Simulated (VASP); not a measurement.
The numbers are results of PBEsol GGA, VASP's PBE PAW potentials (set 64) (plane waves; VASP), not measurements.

A VASP calculation is set up with these files.

### KPOINTS
```
Automatic mesh
0
Gamma
9 9 9
0 0 0
```

INCAR:
```
ALGO  =  Normal
EDIFF  =  1E-6
EDIFFG  =  -0.02
ENCUT  =  500
GGA  =  PS
IBRION  =  2
ISIF  =  3
ISMEAR  =  0
LASPH  =  .TRUE.
LCHARG  =  .FALSE.
LMAXMIX  =  4
LREAL  =  .FALSE.
LWAVE  =  .FALSE.
NELM  =  100
NSW  =  40
PREC  =  Accurate
PSTRESS  =  300
SIGMA  =  0.05
SYSTEM  =  MgSe
```

POSCAR:
```
MgSe
1
    0.0000000000     2.6658327173     2.6658327173
    2.6658327173     0.0000000000     2.6658327173
    2.6658327173     2.6658327173    -0.0000000000
Mg Se
1 1
Direct
  0.0000000000   0.0000000000   0.0000000000
  0.2500000000   0.2500000000   0.2500000000
```

POTCAR, in this order: Mg Se (PBE.64 set). Program: vasp_std.

The run wrote:

**OSZICAR**
```
       N       E                     dE             d eps       ncg     rms          rms(c)
DAV:   1     0.269958888821E+02    0.26996E+02   -0.36146E+03   568   0.789E+02
DAV:   2    -0.634444519969E+01   -0.33340E+02   -0.32095E+02   696   0.107E+02
DAV:   3    -0.736138190431E+01   -0.10169E+01   -0.10169E+01   664   0.261E+01
DAV:   4    -0.736504196869E+01   -0.36601E-02   -0.36601E-02   944   0.180E+00
DAV:   5    -0.736504319195E+01   -0.12233E-05   -0.12233E-05   640   0.316E-02    0.355E+00
DAV:   6    -0.704304106749E+01    0.32200E+00   -0.57663E-01   600   0.377E+00    0.232E+00
DAV:   7    -0.697995253958E+01    0.63089E-01   -0.28040E-01   680   0.271E+00    0.113E+00
DAV:   8    -0.697997875835E+01   -0.26219E-04   -0.57463E-03   656   0.598E-01    0.225E-01
DAV:   9    -0.697992920673E+01    0.49552E-04   -0.89882E-05   800   0.755E-02    0.110E-01
DAV:  10    -0.697994794046E+01   -0.18734E-04   -0.72798E-05   632   0.566E-02    0.102E-02
DAV:  11    -0.697994713877E+01    0.80169E-06   -0.98579E-06   736   0.163E-02
   1 F= 0.11483966E+00 E0= 0.11483966E+00  d E =0.114840E+00
```

### OUTCAR
```
------------------------ aborting loop because EDIFF is reached ----------------------------------------
  FORCE on cell =-STRESS in cart. coord.  units (eV):
  Direction    XX          YY          ZZ          XY          YZ          ZX
  --------------------------------------------------------------------------------------
  Total        7.0879777      7.0879777      7.0879777      0.0000000      0.0000000     -0.0000000
  in kB      299.7120800    299.7120800    299.7120800      0.0000000      0.0000000     -0.0000000
  external PRESSURE =      -0.2879200 kB  Pullay stress =     300.0000000 kB
  volume of cell :       37.89
      direct lattice vectors                 reciprocal lattice vectors
     0.000000000  2.665832717  2.665832717    -0.187558655  0.187558655  0.187558655
     2.665832717  0.000000000  2.665832717     0.187558655 -0.187558655  0.187558655
     2.665832717  2.665832717  0.000000000     0.187558655  0.187558655 -0.187558655
 POSITION                                       TOTAL-FORCE (eV/Angst)
 -----------------------------------------------------------------------------------
      0.00000      0.00000      0.00000        -0.000000     -0.000000     -0.000000
      1.33292      1.33292      1.33292         0.000000      0.000000      0.000000
 -----------------------------------------------------------------------------------
    total drift:                                0.000000      0.000000      0.000000
  FREE ENERGIE OF THE ION-ELECTRON SYSTEM (eV)
  ---------------------------------------------------
  free  energy   TOTEN  =        -6.9799471388 eV

  energy  without entropy=       -6.9799471388  energy(sigma->0) =       -6.97994714
  enthalpy is  TOTEN    =         0.1148396560 eV   P V=        7.0947867948

 reached required accuracy - stopping structural energy minimisation
```
(Selected blocks of OUTCAR.)

**OUTCAR**
```
 val. band max:        2.8917780803   @ k =   0.0000   0.0000   0.0000

 cond. band min:       5.7908525361   @ k =   0.4444   0.4444   0.0000


 Fermi energy:         3.1571370078

 k-point     1 :       0.0000    0.0000    0.0000
  band No.  band energies     occupation
      1     -10.0966      2.00000
      2       2.8918      2.00000
      3       2.8918      2.00000
      4       2.8918      2.00000
      5       6.9911      0.00000
      6      10.7688      0.00000
      7      10.7688      0.00000
      8      10.7688      0.00000

 k-point     2 :       0.1111    0.0000    0.0000
  band No.  band energies     occupation
      1      -9.9874      2.00000
      2       2.0490      2.00000
      3       2.8235      2.00000
      4       2.8235      2.00000
      5       7.6796      0.00000
      6      10.7348      0.00000
      7      10.9685      0.00000
      8      10.9685      0.00000

 k-point     3 :       0.2222    0.0000    0.0000
  band No.  band energies     occupation
      1      -9.6876      2.00000
      2       0.5327      2.00000
      3       2.6636      2.00000
      4       2.6636      2.00000
      5       8.3208      0.00000
      6      11.0159      0.00000
      7      11.0159      0.00000
      8      11.2534      0.00000

 k-point     4 :       0.3333    0.0000    0.0000
  band No.  band energies     occupation
      1      -9.2934      2.00000
      2      -0.8226      2.00000
      3       2.5007      2.00000
      4       2.5007      2.00000
      5       8.2540      0.00000
      6      10.5145      0.00000
      7      10.5145      0.00000
      8      11.9843      0.00000

 k-point     5 :       0.4444    0.0000    0.0000
  band No.  band energies     occupation
      1      -8.9924      2.00000
      2      -1.6331      2.00000
      3       2.4033      2.00000
      4       2.4033      2.00000
      5       8.1102      0.00000
      6      10.1581      0.00000
      7      10.1581      0.00000
...
```

The structure was generated: MgSe was put into the zinc blende type (F-43m), which need not be its known phase. It was relaxed first under an external pressure of 30 GPa.
